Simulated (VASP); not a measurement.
ZnO (wurtzite): the PBEsol gap over mesh and path against the volume, with shape and ions relaxed at each volume; PBEsol's own equilibrium is at 11.857 Å³/atom. VASP (PAW), 520 eV cut-off, 9×9×5 Γ-centred mesh, Gaussian smearing of 0.050 eV, potentials Zn O.  Fit the value as a straight line in ln V.

```csv
V (Å³/atom),PBEsol gap over mesh and path (eV)
10.434,0.860
10.79,0.815
11.146,0.769
11.502,0.724
11.857,0.681
12.213,0.638
```

Fit the rows as the text says and predict the value at 12.569.

The slope against ln V is -1.41 eV, the volume deformation potential of this gap. The line misses the rows by up to 0.001 and gives 0.598 at 12.569. The run gave 0.596, -0.002 from the line.

Left out are failed runs and those whose mesh is unfit for this quantity.

The compound is ZnO in the wurtzite structure.
